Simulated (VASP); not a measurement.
# AlSiCN: band offset of SiC and AlN

AlSiCN, interface, 32 atoms in the cell. PBE, superlattice band alignment; PAW potentials Al, C, N, Si (PBE set).

Materials: SiC, AlN; Interface: (110); Units of each material: 4.

## Input

INCAR.step1:
```
SYSTEM = AlSiCN
  ALGO = Normal
  EDIFF = 1E-7
  EDIFFG = -0.005
  ENCUT = 600
  IBRION = 2
  ISIF = 3
  ISMEAR = 0
  KPAR = 4
  LASPH = .TRUE.
  LCHARG = .FALSE.
  LREAL = .FALSE.
  LWAVE = .FALSE.
  NELM = 100
  NSW = 30
  PREC = Accurate
  SIGMA = 0.05
```

INCAR.step2, as INCAR.step1 but for:
```
- EDIFF = 1E-7
- EDIFFG = -0.005
- ENCUT = 600
- IBRION = 2
- ISIF = 3
- NSW = 30
+ EDIFF = 1E-6
+ ENCUT = 500
+ LVHAR = .TRUE.
```

INCAR.step3, as INCAR.step2 but for:
```
- ENCUT = 500
- LVHAR = .TRUE.
+ EDIFFG = -0.01
+ ENCUT = 600
+ IBRION = 2
+ ISIF = 3
+ LATTICE_CONSTRAINTS = .FALSE. .FALSE. .TRUE.
+ NSW = 30
```

INCAR.step5:
```
SYSTEM = AlSiCN
  AEXX = 0.25
  ALGO = Normal
  EDIFF = 1E-5
  ENCUT = 500
  GGA = PE
  HFSCREEN = 0.2
  ISMEAR = 0
  KPAR = 4
  LASPH = .TRUE.
  LCHARG = .FALSE.
  LHFCALC = .TRUE.
  LREAL = .FALSE.
  LVHAR = .TRUE.
  LWAVE = .FALSE.
  NELM = 100
  PREC = Accurate
  PRECFOCK = Fast
  SIGMA = 0.05
```

INCAR.step7:
```
SYSTEM = AlSiCN
  ALGO = Normal
  EDIFF = 1E-6
  EDIFFG = -0.04
  ENCUT = 500
  IBRION = 2
  ISIF = 2
  ISMEAR = 0
  KPAR = 4
  LASPH = .TRUE.
  LCHARG = .FALSE.
  LREAL = .FALSE.
  LVHAR = .TRUE.
  LWAVE = .FALSE.
  NCORE = 2
  NELM = 100
  NSW = 50
  POTIM = 0.3
  PREC = Accurate
  SIGMA = 0.05
```

KPOINTS.step1:
```
k-points
0
Gamma
  9 9 9
```

KPOINTS.step2:
```
k-points
0
Gamma
  6 6 6
```

KPOINTS.step5:
```
k-points
0
Gamma
  4 6 6
```

KPOINTS.step7:
```
k-points
0
Gamma
  6 6 1
```

POSCAR.step1:
```
SiC
1.0
    0.0000000000      2.1790000000      2.1790000000
    2.1790000000      0.0000000000      2.1790000000
    2.1790000000      2.1790000000      0.0000000000
Si C
1 1
Direct
    0.0000000000      0.0000000000      0.0000000000
    0.2500000000      0.2500000000      0.2500000000
```

POSCAR.step2:
```
SiC
1.0
    4.3785105004      0.0000000000      0.0000000000
    0.0000000000      3.0960744664      0.0000000000
    0.0000000000      0.0000000000      3.0960744664
Si C
2 2
Direct
    0.0000000000      0.0000000000      0.0000000000
    0.5000000000      0.5000000000      0.5000000000
    0.7500000000      0.5000000000      0.0000000000
    0.2500000000      0.0000000000      0.5000000000
```

POSCAR.step3:
```
AlN
1.0
    4.3785105004      0.0000000000      0.0000000000
    0.0000000000      3.0960744664      0.0000000000
    0.0000000000      0.0000000000      3.0738046095
Al N
2 2
Direct
    0.0000000000      0.0000000000      0.0000000000
    0.5000000000      0.5000000000      0.5000000000
    0.7500000000      0.5000000000      0.0000000000
    0.2500000000      0.0000000000      0.5000000000
```

POSCAR.step4:
```
AlN
1.0
    4.3785105004      0.0000000000      0.0000000000
    0.0000000000      3.0960744664      0.0000000000
    0.0000000000      0.0000000000      3.1198077743
Al N
2 2
Direct
    0.0005732170      0.0000000000      0.0000000000
    0.5005732170      0.5000000000      0.5000000000
    0.7494267830      0.5000000000      0.0000000000
    0.2494267830      0.0000000000      0.5000000000
```

POSCAR.step7:
```
AlSiCN
1.0
    4.3785105004      0.0000000000      0.0000000000
    0.0000000000      3.0960744664      0.0000000000
    0.0000000000      0.0000000000     24.8635289628
Si C Al N
8 8 8 8
Direct
    0.0000000000      0.0000000000      0.0000000000
    0.5000000000      0.5000000000      0.0622613640
    0.0000000000      0.0000000000      0.1245227280
    0.5000000000      0.5000000000      0.1867840930
    0.0000000000      0.0000000000      0.2490454570
    0.5000000000      0.5000000000      0.3113068210
    0.0000000000      0.0000000000      0.3735681850
    0.5000000000      0.5000000000      0.4358295500
    0.7500000000      0.5000000000      0.0000000000
    0.2500000000      0.0000000000      0.0622613640
    0.7500000000      0.5000000000      0.1245227280
    0.2500000000      0.0000000000      0.1867840930
    0.7500000000      0.5000000000      0.2490454570
    0.2500000000      0.0000000000      0.3113068210
    0.7500000000      0.5000000000      0.3735681850
    0.2500000000      0.0000000000      0.4358295500
    0.0005732170      0.0000000000      0.4980909140
    0.5005732170      0.5000000000      0.5608295500
    0.0005732170      0.0000000000      0.6235681850
    0.5005732170      0.5000000000      0.6863068210
    0.0005732170      0.0000000000      0.7490454570
    0.5005732170      0.5000000000      0.8117840930
    0.0005732170      0.0000000000      0.8745227280
    0.5005732170      0.5000000000      0.9372613640
    0.7494267830      0.5000000000      0.4980909140
    0.2494267830      0.0000000000      0.5608295500
    0.7494267830      0.5000000000      0.6235681850
    0.2494267830      0.0000000000      0.6863068210
    0.7494267830      0.5000000000      0.7490454570
    0.2494267830      0.0000000000      0.8117840930
    0.7494267830      0.5000000000      0.8745227280
    0.2494267830      0.0000000000      0.9372613640
```

Commands (each step's output is kept before the next begins):
```
cat potpaw_PBE.64/Si/POTCAR potpaw_PBE.64/C/POTCAR > POTCAR
cp INCAR.step1 INCAR
cp KPOINTS.step1 KPOINTS
cp POSCAR.step1 POSCAR
mpirun -np 8 vasp_std > vasp.out
rm WAVECAR CHG
cp INCAR.step2 INCAR
cp KPOINTS.step2 KPOINTS
cp POSCAR.step2 POSCAR
mpirun -np 8 vasp_std > vasp.out
cat potpaw_PBE.64/Al/POTCAR potpaw_PBE.64/N/POTCAR > POTCAR
rm WAVECAR CHG
cp INCAR.step3 INCAR
cp POSCAR.step3 POSCAR
mpirun -np 8 vasp_std > vasp.out
rm WAVECAR CHG
cp INCAR.step2 INCAR
cp POSCAR.step4 POSCAR
mpirun -np 8 vasp_std > vasp.out
cat potpaw_PBE.64/Si/POTCAR potpaw_PBE.64/C/POTCAR > POTCAR
rm WAVECAR CHG
cp INCAR.step5 INCAR
cp KPOINTS.step5 KPOINTS
cp POSCAR.step2 POSCAR
mpirun -np 8 vasp_std > vasp.out
cat potpaw_PBE.64/Al/POTCAR potpaw_PBE.64/N/POTCAR > POTCAR
rm WAVECAR CHG
cp POSCAR.step4 POSCAR
mpirun -np 8 vasp_std > vasp.out
cat potpaw_PBE.64/Si/POTCAR potpaw_PBE.64/C/POTCAR potpaw_PBE.64/Al/POTCAR potpaw_PBE.64/N/POTCAR > POTCAR
rm WAVECAR CHG
cp INCAR.step7 INCAR
cp KPOINTS.step7 KPOINTS
cp POSCAR.step7 POSCAR
mpirun -np 8 vasp_std > vasp.out
```

## Result

- Valence offset, second less first (eV): -1.64
- Conduction offset, second less first (eV): 0.26
- Valence offset by core potentials (eV): -1.70
- Valence offset with HSE06 edges (eV): -1.96
- Conduction offset with HSE06 edges (eV): 0.31
- Type: I
- Second's layer height over the first's: 1.008

SiC and AlN:

| Quantity | SiC | AlN |
|---|---|---|
| Gap (eV) | 1.37 | 3.27 |
| Gap under HSE06 (eV) | 2.26 | 4.52 |

Limits: the second material is strained onto the first one's lattice, and spin-orbit coupling is left out.

VASP 6.6.1 took 1043 s on 8 cores (Intel Xeon 6975P-C (Granite Rapids)), a shared host.
